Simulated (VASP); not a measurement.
# LiNd: structure and properties in VASP, part 3 of 5

Wanted: the relaxed cell of LiNd and its properties. The cell is invented: it takes the structure of COD entry 1523864, NdTl (space group 221 there), with some of its atoms replaced by other elements, volume scaled by an estimate. It may not be a known or stable phase. Left out of this account: 7 further runs (self-consistent run: a volume scan without its fit; self-consistent run: a spoilt try).

VASP 6.6.1, plane waves and PAW; the level of theory is named at each step.

Still holding for the runs below: The cell holds one magnetic atom, so no antiferromagnetic order fits into it. The k-mesh is coarse for a metal. Without U or exact exchange the f electrons of Nd come out too delocalised, which can shrink the cell and pin f bands at the Fermi level.

So far, moment of the cell, from the last line of the log (μB): step 2 (relaxing cell and atoms (SCAN + D3(BJ))) 4.39; step 3 (second relaxation) 4.39. The relaxed cell has a = 3.843 Å (conventional setting).

## (4) Single point with fields (SCAN + D3(BJ))

Level of this step: SCAN with D3(BJ), spin-polarised from a ferromagnetic start (one magnetic atom a cell); plane waves and PAW (Nd, Li_sv); invented cell (VASP).

A single point on the relaxed cell gives a clean self-consistent state, with density, ELF and potential written out.

File INCAR:

```
SYSTEM = LiNd
PREC = Accurate
ENCUT = 650
EDIFF = 1E-06
NELM = 100
ISMEAR = 0
SIGMA = 0.05
LREAL = .FALSE.
ALGO = Normal
METAGGA = SCAN
IVDW = 12
LASPH = .TRUE.
NBANDS = 15
ISPIN = 2
MAGMOM = 3 0
LMAXMIX = 6
LORBIT = 11
LWAVE = .FALSE.
LCHARG = .TRUE.
ISIF = 2
LELF = .TRUE.
LVHAR = .TRUE.
```

File POSCAR:

```
LiNd
1.0
    3.8428539867      0.0000000000      0.0000000000
    0.0000000000      3.8428539867      0.0000000000
    0.0000000000      0.0000000000      3.8428539867
Nd Li
1 1
Direct
    0.0000000000      0.0000000000      0.0000000000
    0.5000000000      0.5000000000      0.5000000000
```

File KPOINTS:

```
Automatic mesh
0
Gamma
6 6 6
0 0 0
```

PAW data sets: Nd and Li_sv (PBE family, release 64).

Command:

```sh
$ mpirun -np 1 vasp_std
```

The program printed:

```text
[... set-up lines as in an earlier step ...]
 entering main loop
       N       E                     dE             d eps       ncg     rms          rms(c)
DAV:   1     0.108292421947E+03    0.10829E+03   -0.78215E+03  1256   0.281E+03
DAV:   2    -0.330987188708E+02   -0.14139E+03   -0.13517E+03  1921   0.370E+02
DAV:   3    -0.527808228275E+02   -0.19682E+02   -0.19093E+02  2048   0.180E+02
DAV:   4    -0.553421099980E+02   -0.25613E+01   -0.25019E+01  2228   0.343E+01
DAV:   5    -0.557395811401E+02   -0.39747E+00   -0.39693E+00  1774   0.136E+01    0.544E+01
DAV:   6    -0.922577355007E+02   -0.36518E+02   -0.35162E+02  1975   0.190E+02    0.130E+02
DAV:   7    -0.699239706208E+02    0.22334E+02   -0.14038E+01  1700   0.730E+01    0.721E+01
DAV:   8    -0.568931564637E+02    0.13031E+02   -0.12504E+01  1798   0.645E+01    0.775E+01
DAV:   9    -0.503154318630E+02    0.65777E+01   -0.85951E+00  2192   0.353E+01    0.331E+01
DAV:  10    -0.479912843549E+02    0.23241E+01   -0.48661E+01  2157   0.708E+01    0.611E+01
DAV:  11    -0.479175092710E+02    0.73775E-01   -0.24621E+00  2024   0.191E+01    0.536E+01
DAV:  12    -0.479546337606E+02   -0.37124E-01   -0.11079E+00  2260   0.159E+01    0.305E+01
DAV:  13    -0.488772620233E+02   -0.92263E+00   -0.82660E-01  2086   0.170E+01    0.220E+01
DAV:  14    -0.491495533204E+02   -0.27229E+00   -0.27309E-01  2165   0.972E+00    0.185E+01
DAV:  15    -0.494309553730E+02   -0.28140E+00   -0.16342E-01  2192   0.105E+01    0.124E+01
DAV:  16    -0.496380772110E+02   -0.20712E+00   -0.47033E-01  2146   0.177E+01    0.145E+01
DAV:  17    -0.496530099706E+02   -0.14933E-01   -0.13697E-01  1864   0.574E+00    0.951E+00
DAV:  18    -0.495897047813E+02    0.63305E-01   -0.74568E-02  2104   0.572E+00    0.664E+00
DAV:  19    -0.495831343878E+02    0.65704E-02   -0.25295E-02  2034   0.183E+00    0.623E+00
DAV:  20    -0.495978922066E+02   -0.14758E-01   -0.20770E-02  1605   0.211E+00    0.656E+00
DAV:  21    -0.495978443178E+02    0.47889E-04   -0.49514E-02  1420   0.267E+00    0.635E+00
DAV:  22    -0.495953144432E+02    0.25299E-02   -0.12514E-02  1886   0.148E+00    0.605E+00
DAV:  23    -0.495722509557E+02    0.23063E-01   -0.24710E-01  1595   0.649E+00    0.524E+00
DAV:  24    -0.495417031073E+02    0.30548E-01   -0.10168E-01  1688   0.370E+00    0.399E+00
DAV:  25    -0.495404990906E+02    0.12040E-02   -0.13185E-02  2139   0.150E+00    0.354E+00
DAV:  26    -0.495420649115E+02   -0.15658E-02   -0.27914E-02  1789   0.192E+00    0.260E+00
DAV:  27    -0.495568903359E+02   -0.14825E-01   -0.10669E-01  1350   0.351E+00    0.234E+00
DAV:  28    -0.495608762488E+02   -0.39859E-02   -0.39674E-02  1904   0.199E+00    0.121E+00
DAV:  29    -0.495610669590E+02   -0.19071E-03   -0.47382E-03  1466   0.833E-01    0.137E+00
DAV:  30    -0.495606121330E+02    0.45483E-03   -0.83149E-04  2000   0.321E-01    0.140E+00
[...]
DAV:  52    -0.495708702595E+02   -0.36569E-04   -0.28353E-04  1385   0.129E-01    0.286E-02
DAV:  53    -0.495708993758E+02   -0.29116E-04   -0.23576E-04  1751   0.131E-01    0.723E-02
DAV:  54    -0.495709266393E+02   -0.27264E-04   -0.22304E-04  1492   0.139E-01    0.232E-02
DAV:  55    -0.495709667138E+02   -0.40074E-04   -0.21913E-04  1570   0.124E-01    0.123E-02
DAV:  56    -0.495710078163E+02   -0.41103E-04   -0.16003E-04  1467   0.107E-01    0.347E-02
DAV:  57    -0.495710132641E+02   -0.54478E-05   -0.31064E-05  1664   0.443E-02    0.136E-02
DAV:  58    -0.495710156327E+02   -0.23686E-05   -0.31077E-06  1365   0.224E-02    0.115E-02
DAV:  59    -0.495710209687E+02   -0.53360E-05   -0.14230E-05  1572   0.363E-02    0.262E-02
DAV:  60    -0.495710247416E+02   -0.37729E-05   -0.41039E-06  1490   0.199E-02    0.376E-02
DAV:  61    -0.495710217848E+02    0.29568E-05   -0.32908E-06  1216   0.161E-02    0.185E-02
DAV:  62    -0.495710206750E+02    0.11098E-05   -0.92075E-07   792   0.146E-02    0.133E-02
DAV:  63    -0.495710211767E+02   -0.50168E-06   -0.27880E-07   672   0.142E-02
   1 F= -.49709411E+02 E0= -.49706193E+02  d E =-.643545E-02  mag=     4.3904
```

Wall time 3.3 min (1 MPI rank of Intel Xeon 6975P-C (Granite Rapids), shared host); peak memory 0.26 GiB.

OUTCAR, selected parts (step 4):

```text
  LATTYP: Found a simple cubic cell.
 ALAT       =     3.8428539867

The static configuration has the point symmetry O_h .

 Found     20 irreducible k-points:

   NELECT =      17.0000    total number of electrons

 E-fermi :   3.0848

 spin component 1
 k-point     1 :       0.0000    0.0000    0.0000
  band No.  band energies     occupation
    ...
      7       0.5638      1.00000
      8       0.5790      1.00000
      9       0.5790      1.00000
     10       2.2229      1.00000
     11       2.2353      1.00000
     12       3.2175      0.00009
     13       3.2551      0.00000
     14       3.2551      0.00000
     15       4.4875      0.00000

 k-point     2 :       0.1667    0.0000    0.0000
  band No.  band energies     occupation
    ...
      7       0.5630      1.00000
      8       0.5741      1.00000
      9       0.5894      1.00000
     10       2.3546      1.00000
     11       2.4514      1.00000
     12       3.2130      0.00014
     13       3.2335      0.00001
     14       3.2709      0.00000
     15       4.4757      0.00000

 k-point     3 :       0.3333    0.0000    0.0000
  band No.  band energies     occupation
    ...
      7       0.5354      1.00000
      8       0.5970      1.00000
      9       0.6124      1.00000
     10       2.6323      1.00000
     11       2.7078      1.00000
     12       3.1196      0.16239
     13       3.2831      0.00000
     14       3.3203      0.00000
     15       4.4532      0.00000

 k-point     4 :       0.5000    0.0000    0.0000
  band No.  band energies     occupation
    ...
      7       0.5232      1.00000
      8       0.6096      1.00000
      9       0.6251      1.00000
     10       2.5412      1.00000
     11       2.7849      1.00000
     12       3.1645      0.01205
     13       3.3267      0.00000
     14       3.3647      0.00000
     15       4.4769      0.00000

 Edisp (eV)   -0.13839

  Total      -0.04963    -0.04963    -0.04963     0.00000     0.00000    -0.00000
  in kB      -1.40108    -1.40108    -1.40108     0.00000     0.00000    -0.00000
  external pressure =       -1.40 kB  Pullay stress =        0.00 kB

  energy-cutoff  :      650.00
  volume of cell :       56.75
      direct lattice vectors                 reciprocal lattice vectors
     3.842853987  0.000000000  0.000000000     0.260223262  0.000000000  0.000000000
     0.000000000  3.842853987  0.000000000     0.000000000  0.260223262  0.000000000
     0.000000000  0.000000000  3.842853987     0.000000000  0.000000000  0.260223262

 POSITION                                       TOTAL-FORCE (eV/Angst)
 -----------------------------------------------------------------------------------
      0.00000      0.00000      0.00000         0.000000      0.000000      0.000000
      1.92143      1.92143      1.92143         0.000000      0.000000      0.000000
 -----------------------------------------------------------------------------------
    total drift:                                0.000000      0.000000      0.000000

  FREE ENERGIE OF THE ION-ELECTRON SYSTEM (eV)
  ---------------------------------------------------
  free  energy   TOTEN  =       -49.7094107322 eV

  energy  without entropy=      -49.7029752852  energy(sigma->0) =      -49.70619301

 total charge
# of ion       s       p       d       f       tot
--------------------------------------------------
    1        2.015   5.236   0.579   3.107  10.937
    2        2.046   0.018   0.000   0.000   2.063
--------------------------------------------------
tot          4.061   5.254   0.579   3.107  13.001

[... 7 parts as in an earlier step ...]

[... 9 further parts left out ...]
```

With spin, VASP writes an ELF for each channel.

This step gave:

- SCF cycles: 63
- Fermi energy: 3.085 eV
- pressure: -0.1401 GPa

Valence electrons inside each PAW sphere by angular momentum. Sphere charges, by row:

```
atom  s (e)  p (e)  d (e)  f (e)  tot (e)
 Nd1  2.015  5.236  0.579  3.107    10.94
 Li2  2.046  0.018      0      0    2.063
```

Spin density in the ac plane at fractional y = 0.000, with atoms of Nd within 0.2 Å of it.

Values in e/Å³, 14 rows by 14 columns, each cell a mean:
```
4.0 2.9 0.9 0.1 0.1 0.1 0.1 0.0 0.1 0.1 0.1 0.3 1.5 3.3
1.5 1.5 0.7 0.2 0.1 0.0 0.0 0.0 0.0 0.1 0.1 0.2 1.0 1.5
0.1 0.3 0.2 0.1 0.0 0.0 0.0 0.0 0.0 0.0 0.1 0.1 0.2 0.3
0.1 0.1 0.1 0.0 0.0 0.0 0.0 0.0 0.0 0.0 0.0 0.1 0.1 0.1
0.1 0.1 0.0 0.0 0.0 0.0 0.0 0.0 0.0 0.0 0.0 0.0 0.1 0.1
0.1 0.0 0.0 0.0 0.0 0.0 0.0 0.0 0.0 0.0 0.0 0.0 0.0 0.1
0.1 0.0 0.0 0.0 0.0 0.0 0.0 0.0 0.0 0.0 0.0 0.0 0.0 0.0
0.1 0.0 0.0 0.0 0.0 0.0 0.0 0.0 0.0 0.0 0.0 0.0 0.0 0.1
0.1 0.1 0.0 0.0 0.0 0.0 0.0 0.0 0.0 0.0 0.0 0.0 0.0 0.1
0.1 0.1 0.1 0.0 0.0 0.0 0.0 0.0 0.0 0.0 0.0 0.0 0.1 0.1
0.1 0.2 0.1 0.1 0.0 0.0 0.0 0.0 0.0 0.0 0.0 0.1 0.2 0.1
0.8 1.0 0.5 0.1 0.1 0.0 0.0 0.0 0.0 0.0 0.1 0.2 0.7 0.9
3.4 2.6 1.0 0.2 0.1 0.1 0.0 0.0 0.0 0.1 0.1 0.3 1.5 2.9
5.1 3.4 0.8 0.1 0.1 0.1 0.1 0.1 0.1 0.1 0.1 0.1 1.5 4.0
```
Columns run along a (3.8 Å), rows up along c (3.8 Å). Atoms in or near the plane, at fractional coordinates: Nd at (0.00, 0.00).

Electrostatic potential energy in the ac plane at fractional y = 0.000, with atoms of Nd within 0.2 Å of it. With pseudopotentials it is smooth inside the atoms' cores, unlike the true potential.

Ten even steps from '0' (-41 eV) to '9' (3 eV), each cell a mean:
```
00246899986310
11357899987421
34578999988643
56789999998876
88899999999888
99999999999999
99999999999999
99999999999999
88899999999988
67789999999876
44578999998754
12457899987532
00247899986410
00146899985310
```
Columns run along a (3.8 Å; values clipped at the 3rd and 97th percentile), rows up along c (3.8 Å). Atoms in or near the plane, at fractional coordinates: Nd at (0.00, 0.00).

Valence density in the ac plane at fractional y = 0.000, with atoms of Nd within 0.2 Å of it. It is the smooth field of the valence electrons, not physical close to the nuclei.

Values in e/Å³, 14 rows by 14 columns, each cell a mean:
```
4.0 4.2 2.9 1.2 0.4 0.2 0.1 0.1 0.1 0.2 0.6 1.6 3.5 4.2
3.4 3.5 2.2 0.9 0.3 0.1 0.1 0.1 0.1 0.2 0.4 1.2 2.8 3.5
1.7 1.6 1.0 0.4 0.2 0.1 0.1 0.1 0.1 0.1 0.2 0.6 1.2 1.6
0.6 0.5 0.4 0.2 0.1 0.1 0.1 0.1 0.1 0.1 0.1 0.2 0.4 0.6
0.2 0.2 0.1 0.1 0.1 0.1 0.1 0.1 0.1 0.1 0.1 0.1 0.2 0.2
0.1 0.1 0.1 0.1 0.1 0.1 0.1 0.1 0.1 0.1 0.1 0.1 0.1 0.1
0.1 0.1 0.1 0.1 0.1 0.1 0.1 0.1 0.1 0.1 0.1 0.1 0.1 0.1
0.1 0.1 0.1 0.1 0.1 0.1 0.1 0.1 0.1 0.1 0.1 0.1 0.1 0.1
0.2 0.1 0.1 0.1 0.1 0.1 0.1 0.1 0.1 0.1 0.1 0.1 0.1 0.2
0.5 0.4 0.3 0.2 0.1 0.1 0.1 0.1 0.1 0.1 0.1 0.2 0.3 0.4
1.3 1.2 0.7 0.3 0.2 0.1 0.1 0.1 0.1 0.1 0.2 0.4 0.9 1.2
2.8 2.8 1.8 0.7 0.3 0.1 0.1 0.1 0.1 0.1 0.4 1.0 2.2 2.9
4.0 4.2 2.8 1.2 0.4 0.1 0.1 0.1 0.1 0.2 0.5 1.6 3.5 4.2
3.7 4.0 2.8 1.3 0.5 0.2 0.1 0.1 0.1 0.2 0.6 1.7 3.4 4.0
```
Columns run along a (3.8 Å), rows up along c (3.8 Å). Atoms in or near the plane, at fractional coordinates: Nd at (0.00, 0.00).

In this run the pressure is -0.14 GPa, small enough to go on.

(Continued in part 4 of 5.)

[Lines on the potential files, build, host, timing and source positions are cut from VASP's logs without a mark.]

[Logs are printed without paths, hosts, clocks, repeated set-up lines and the standing remarks that a program may print on its own settings, such as how far it seeks lower states.]

[Hosts, paths, dates, database ids (printed as entryN), source tags and the programs' standing remarks are cut or masked in the printed files.]

[A measured line is paired with the nearest computed mode of its activity, which favours agreement.]

[In band tables of VASP the shares of atoms and orbitals are scaled to a sum of 1 inside the atoms' spheres.]
